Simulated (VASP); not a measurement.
# PbZrO3 (001), ZrO2 faces, 5 units in VASP, part 3 of 5

Wanted: how PbZrO3 (001), ZrO2 faces, 5 units relaxes, and what it costs to take an electron out.

VASP 6.6.1; PBE; plane waves and PAW (Zr_sv, O, Pb).

So far. Step 2 (Surface relaxation): The run ended after 30 ionic steps, 0.430 eV below its first step, once the forces on the free atoms met EDIFFG = -0.03.

## 3. Vacuum level and density of states (continued)

OUTCAR, selected parts (step 3):

```text
The static configuration has the point symmetry D_4h.

 Found     10 irreducible k-points:

   NELECT =     194.0000    total number of electrons

 E-fermi :   1.1876

 k-point     1 :       0.0000    0.0000    0.0000
  band No.  band energies     occupation
    ...
     93       0.4850      2.00000
     94       0.4850      2.00000
     95       0.4884      2.00000
     96       0.4884      2.00000
     97       0.5877      2.00000
     98       3.4781      0.00000
     99       3.8699      0.00000
    100       4.0099      0.00000
    101       4.0100      0.00000
    102       4.2791      0.00000
    ...

 k-point     2 :       0.1667    0.0000    0.0000
  band No.  band energies     occupation
    ...
     93       0.2852      2.00000
     94       0.3340      2.00000
     95       0.3581      2.00000
     96       0.4017      2.00000
     97       0.4976      2.00000
     98       3.9710      0.00000
     99       4.1525      0.00000
    100       4.2933      0.00000
    101       4.3516      0.00000
    102       4.4077      0.00000
    ...

  Total       -7.1811989     -7.1811989     -9.9724332      0.0000000      0.0000000      0.0000000
  in kB      -17.1351991    -17.1351991    -23.7954176      0.0000000      0.0000000      0.0000000
  external PRESSURE =     -19.3552719 kB  Pullay stress =       0.0000000 kB

 POSITION                                       TOTAL-FORCE (eV/Angst)
 -----------------------------------------------------------------------------------
      2.08000      2.08000      9.05350         0.000000      0.000000     -0.004117
      2.08000      2.08000     13.16231        -0.000000     -0.000000      0.040318
      2.08000      2.08000     17.31463        -0.000000      0.000000      0.017610
      2.08000      2.08000     21.48537         0.000000      0.000000     -0.017610
      2.08000      2.08000     25.63769         0.000000     -0.000000     -0.040318
      2.08000      2.08000     29.74650         0.000000      0.000000      0.004117
      0.00000      2.08000      8.97086        -0.000000      0.000000     -0.002825
      2.08000      0.00000      8.97086        -0.000000      0.000000     -0.002825
      2.08000      2.08000     10.99486         0.000000      0.000000     -0.041203
      0.00000      2.08000     13.13426         0.000000     -0.000000     -0.017880
      2.08000      0.00000     13.13426         0.000000     -0.000000     -0.017880
      2.08000      2.08000     15.20801        -0.000000      0.000000     -0.000207
      0.00000      2.08000     17.30589         0.000000      0.000000     -0.001552
      2.08000      0.00000     17.30589         0.000000      0.000000     -0.001552
      2.08000      2.08000     19.40000         0.000000      0.000000      0.000000
      0.00000      2.08000     21.49411         0.000000     -0.000000      0.001552
      2.08000      0.00000     21.49411         0.000000      0.000000      0.001552
      2.08000      2.08000     23.59199         0.000000     -0.000000      0.000207
      0.00000      2.08000     25.66574         0.000000      0.000000      0.017880
      2.08000      0.00000     25.66574         0.000000      0.000000      0.017880
      2.08000      2.08000     27.80514        -0.000000     -0.000000      0.041203
      0.00000      2.08000     29.82914         0.000000      0.000000      0.002825
      2.08000      0.00000     29.82914         0.000000     -0.000000      0.002825
      0.00000      0.00000     10.79419         0.000000      0.000000      0.013691
      0.00000      0.00000     15.15755         0.000000      0.000000     -0.004653
      0.00000      0.00000     19.40000         0.000000      0.000000      0.000000
      0.00000      0.00000     23.64245        -0.000000     -0.000000      0.004653
      0.00000      0.00000     28.00581         0.000000      0.000000     -0.013691
 -----------------------------------------------------------------------------------
    total drift:                                0.000000      0.000000      0.000000

  FREE ENERGIE OF THE ION-ELECTRON SYSTEM (eV)
  ---------------------------------------------------
  free  energy   TOTEN  =      -223.4691242501 eV

  energy  without entropy=     -223.4691242501  energy(sigma->0) =     -223.46912425

 vacuum level on the upper side and lower side of the slab         5.473         5.473

 total charge
# of ion       s       p       d       tot
------------------------------------------
    1        2.205   6.061   1.512   9.778
    2        2.199   6.087   1.416   9.702
    3        2.200   6.090   1.414   9.705
    4        2.200   6.090   1.414   9.705
    5        2.199   6.087   1.416   9.702
    6        2.205   6.061   1.512   9.778
    7        1.594   3.465   0.000   5.060
    8        1.594   3.465   0.000   5.060
    9        1.599   3.479   0.000   5.078
   10        1.595   3.469   0.000   5.064
   11        1.595   3.469   0.000   5.064
   12        1.596   3.473   0.000   5.069
   13        1.596   3.470   0.000   5.066
   14        1.596   3.470   0.000   5.066
   15        1.595   3.468   0.000   5.064
   16        1.596   3.470   0.000   5.066
   17        1.596   3.470   0.000   5.066
   18        1.596   3.473   0.000   5.069
   19        1.595   3.469   0.000   5.064
   20        1.595   3.469   0.000   5.064
   21        1.599   3.479   0.000   5.078
   22        1.594   3.465   0.000   5.060
   23        1.594   3.465   0.000   5.060
   24        1.827   0.652   0.110   2.590
   25        1.826   0.612   0.101   2.540
   26        1.826   0.609   0.100   2.534
   27        1.826   0.612   0.101   2.540
   28        1.827   0.652   0.110   2.590
--------------------------------------------------
tot         49.468  98.604   9.206 157.279

[... 8 parts as in an earlier step ...]

[... 6 further parts left out ...]
```

This step gave:

```
electronic cycles                                 : 34
Fermi energy                                      : 1.188 eV
vacuum levels                                     : 5.473, 5.473 eV
ionisation potentials of the upper and lower face : 4.502, 4.502 eV
electron affinities of the upper and lower face   : 2.125, 2.125 eV
gap on the k-mesh                                 : 2.376 eV
least direct gap on the k-mesh                    : 2.588 eV
```

The density of states has structure finer than the step of the table below, so its rows give means over 0.5 eV, whole bins alone (the curve runs from -12.0 to 8.70 eV). Peaks (eV: height): total -3.27: 38.9, -1.92: 38.1, -1.29: 37.7, -0.97: 44.6; Zr s -3.83: 0.825, -3.11: 1.05, -2.24: 0.334, -1.92: 0.315; Zr p -3.27: 0.646, -2.48: 0.723, -1.92: 0.886, -1.69: 0.642; Zr d -3.83: 6.45, 3.39: 6.32, 3.86: 9.19, 4.42: 7.41; O s -7.16: 0.383, -3.11: 0.145, 3.23: 0.837, 3.62: 0.335.

Means over bins of 0.079 eV. Table of density of states by energy, zero at the valence-band top; means over each step; 7 of 8 lines; values in states/eV/cell:

```tsv
energy (eV)	total	Zr s	Zr p	Zr d	O s	O p	Pb s
-8.5	0	0	0	0	0	0	0
-8.0	0.0911	0	5.5e-5	0.00183	0.00142	0.00759	0.0626
-7.5	9.46	6.9e-4	0.00728	0.161	0.175	0.700	6.71
-7.0	9.76	0.00138	0.00747	0.111	0.224	0.600	7.14
-6.5	0.689	1.6e-4	4.5e-4	0.00353	0.0285	0.0235	0.540
-6.0	0	0	0	0	0	0	0
-5.5	0	0	0	0	0	0	0
-5.0	0.0493	0	3.8e-5	0.00498	1.2e-4	0.0185	0
-4.5	5.88	0.0820	0.00818	1.02	0.00848	2.66	0.00613
-4.0	20.4	0.440	0.147	3.99	0.0347	10.2	0.0453
-3.5	19.9	0.499	0.225	2.62	0.0664	9.76	0.141
-3.0	23.9	0.561	0.335	2.44	0.103	12.0	0.303
-2.5	25.3	0.144	0.518	1.85	0.0828	12.9	0.517
-2.0	27.2	0.191	0.548	1.92	0.0985	15.0	0.958
-1.5	27.0	0.143	0.455	0.954	0.0888	16.8	0.452
-1.0	32.5	0.0532	0.316	0.617	0.0647	21.3	0.748
-0.5	19.7	0.00545	0.216	0.109	0.0161	13.7	0.433
0.0	2.41	0	0.00117	0.00231	7.4e-4	1.77	0.0104
0.5	0	0	0	0	0	0	0
1.0	0	0	0	0	0	0	0
1.5	0	0	0	0	0	0	0
2.0	0.00321	5.3e-6	0	3.7e-5	2.3e-4	1.6e-4	0
2.5	0.707	0.00175	6.2e-4	0.0173	0.0477	0.0506	3.5e-4
3.0	7.54	0.0184	0.0181	0.828	0.320	0.572	0.0504
3.5	13.2	0.0237	0.0366	4.11	0.281	1.11	0.0530
4.0	17.0	0.0192	0.0433	5.79	0.197	2.02	0.0286
4.5	21.2	0.0300	0.0726	5.59	0.190	3.30	0.0179
5.0	13.6	0.0103	0.0209	3.22	0.0621	2.78	0.00800
5.5	2.62	0.00184	0.00391	0.689	0.00457	0.540	7.1e-4
6.0	0.137	7.5e-5	2.1e-4	0.0789	3.3e-5	0.0315	0
6.5	0	0	0	0	0	0	0
```

The planar average of the electrostatic potential oscillates, so the rows of the table below give means over windows of 2.12 Å about each position, cut where the curve ends. Its maxima inside the range that stand out by 2 % of the span (Å: eV): 10.0: -3.20, 12.0: 1.91, 14.1: -0.512, 16.3: 0.836, 18.3: 0.272, 20.5: 0.272, 22.5: 0.836, 24.7: -0.512, 26.8: 1.91, 28.8: -3.20. Its minima: 9.0: -13.5, 10.9: -7.77, 13.1: -13.1, 15.2: -7.44, 17.3: -13.0, 19.4: -7.38, 21.5: -13.0, 23.6: -7.44, 25.7: -13.1, 27.9: -7.77, 29.8: -13.5.

Zero at the Fermi level. Planar average of the electrostatic potential against height; means over each step:

```tsv
height (Å)	planar average of the electrostatic potential (eV)
1.06	4.30
3.18	4.29
5.30	4.29
7.42	2.98
9.54	-7.49
11.66	-2.98
13.78	-6.06
15.90	-3.64
18.02	-5.54
20.14	-4.00
22.26	-5.16
24.38	-4.64
26.50	-4.31
28.62	-6.37
30.74	-1.59
32.86	4.28
34.98	4.29
37.10	4.30
```

Density of states in the PAW spheres, an atom over height of the layer and energy from the Fermi level.

Ten even steps from '_' (0.00 states/eV) to '@' (2.62 states/eV), each cell a mean:
```
__________________________________
__________________________________
________..____......____..________
..______==__::--..--::__==______..
::____::**__----==----__**::____::
**____==--__::::::::::__--==____**
--____::==..::--::--::..==::____--
==....::::..::::..::::..::::....==
--::..::::..::::::::::..::::..::--
......==......::..::......==......
......------..--::--..------......
----..==..::....__....::..==..----
..::__==..::..........::..==__::..
....__..__________________..__....
__________________________________
__________________________________
__________________________________
__________________________________
__________________________________
____________..__::__..____________
____--______++__==__++______--____
____@@______________________@@____
```
Columns: height of the layer (Å) from 9 to 29.8 (not evenly spaced); rows upwards: energy from the Fermi level (eV) from -7.9 to 0.5.

ELF in the ca plane at fractional y = 0.500, with atoms of Zr and O within 0.2 Å of it. It is the smooth field of the valence electrons, not physical close to the nuclei.

Ten even steps from '0' (0.00) to '9' (0.82), each cell a mean:
```
99898300003898896100015998984000028989985710
68885101101478873111102688851011114788864310
23431135641123321146521134310256411243211200
47872289983268851599962488621799832787510000
89996498895599983797983899963997955999951000
99996497695599993795884899963976956999961220
69994399994389972699972699942899944999730110
24531158862135421378741245311588621454210100
45653113311256541123211356531123212466532200
99997200002799995100014899983000026999975400
97599400003896797200016985995000038967986810
```
Columns run along c (16.0 Å, from fractional 0.43 to 0.84 of the cell), rows up along a (4.2 Å). Atoms in or near the plane, at fractional coordinates: Zr at (0.45, 0.50), Zr at (0.55, 0.50), Zr at (0.66, 0.50), Zr at (0.77, 0.50), O at (0.45, 0.00), O at (0.50, 0.50), O at (0.55, 0.00), O at (0.61, 0.50), O at (0.66, 0.00), O at (0.72, 0.50), O at (0.77, 0.00).

Valence density in the ca plane at fractional y = 0.500, with atoms of Zr and O within 0.2 Å of it. It is the smooth field of the valence electrons, not physical close to the nuclei.

Values in e/Å³, 6 rows by 16 columns, each cell a mean:
```
0.1 2.5 1.1 0.1 0.1 1.8 1.8 0.1 0.1 1.2 2.4 0.1 0.1 0.7 2.8 0.2
0.2 0.8 0.5 0.4 0.3 0.7 0.6 0.3 0.4 0.5 0.8 0.2 0.4 0.4 0.9 0.1
1.3 3.7 2.1 3.2 2.2 3.0 2.8 2.2 3.2 2.3 3.5 1.2 4.1 1.9 3.9 0.3
0.9 2.8 1.6 2.2 1.5 2.3 2.2 1.5 2.2 1.7 2.7 0.9 2.8 1.4 3.0 0.2
0.1 0.7 0.4 0.2 0.2 0.6 0.5 0.2 0.2 0.4 0.7 0.1 0.2 0.3 0.8 0.1
0.1 3.6 1.5 0.1 0.1 2.6 2.5 0.1 0.1 1.7 3.5 0.1 0.0 0.9 4.1 0.2
```
Columns run along c (16.0 Å, from fractional 0.40 to 0.81 of the cell), rows up along a (4.2 Å). Atoms in or near the plane, at fractional coordinates: Zr at (0.45, 0.50), Zr at (0.55, 0.50), Zr at (0.66, 0.50), Zr at (0.77, 0.50), O at (0.45, 0.00), O at (0.50, 0.50), O at (0.55, 0.00), O at (0.61, 0.50), O at (0.66, 0.00), O at (0.72, 0.50), O at (0.77, 0.00).

Electrostatic potential energy in the ca plane at fractional y = 0.500, with atoms of Zr and O within 0.2 Å of it. With pseudopotentials it is smooth inside the atoms' cores, unlike the true potential.

Ten even steps from '0' (-64 eV) to '9' (6 eV), each cell a mean:
```
99972279999999942499999999722799999998325999
99998899999999987899999999978999999999878999
99987789999999877789999999877899999998778999
99742258997898632368987997422589978985224789
68620026852387300048832585100268623762001589
48510015842277300037722485100268522662001489
89731137974688510258864786211379845873112689
99865578999999755689999998655789999987556899
99998899999999988899999999988999999999888999
99985589999999964799999999855899999999647999
99952269999999832389999999522699999998223999
```
Columns run along c (16.0 Å, from fractional 0.40 to 0.81 of the cell; values clipped at the 3rd and 97th percentile), rows up along a (4.2 Å). Atoms in or near the plane, at fractional coordinates: Zr at (0.45, 0.50), Zr at (0.55, 0.50), Zr at (0.66, 0.50), Zr at (0.77, 0.50), O at (0.45, 0.00), O at (0.50, 0.50), O at (0.55, 0.00), O at (0.61, 0.50), O at (0.66, 0.00), O at (0.72, 0.50), O at (0.77, 0.00).

The density of states holds every band computed, so its fall toward the upper end of the range is no gap.

The map of layer states is cut here 0.5 eV above the Fermi level, so it leaves out the states above that.

The vacuum level lies 4.50 eV above the highest filled level at the upper face; both faces agree, as the slab has next to no dipole.

The program found no field-free point at its default tolerance, but its printed level agrees with the flat part of the planar average.

Wall times in the study that this comes from, which may hold more runs than are used here (VASP, PBE, Zr6Pb5O17, 28 atoms, k-mesh 6×6×1, cutoff 400 eV), all on 4 MPI ranks of AMD EPYC 7R43 (Zen 3), shared host:

| run | runs | wall time |
| --- | --- | --- |
| relaxation of atoms | 1 | 35 min |
| SCF and DOS | 1 | 4.8 min |
| SCF | 3 | 3.7 to 3.9 min each |

(Part 3 of 5 ends here.)

[Lines on the potential files, build, host, timing and source positions are cut from VASP's logs without a mark.]

[Logs are printed without paths, hosts, clocks, repeated set-up lines and the standing remarks that a program may print on its own settings, such as how far it seeks lower states.]

[Hosts, paths, dates, database ids (printed as entryN), source tags and the programs' standing remarks are cut or masked in the printed files.]

[In band tables of VASP the shares of atoms and orbitals are scaled to a sum of 1 inside the atoms' spheres.]

[Runs that stopped without an error message from VASP are left out.]
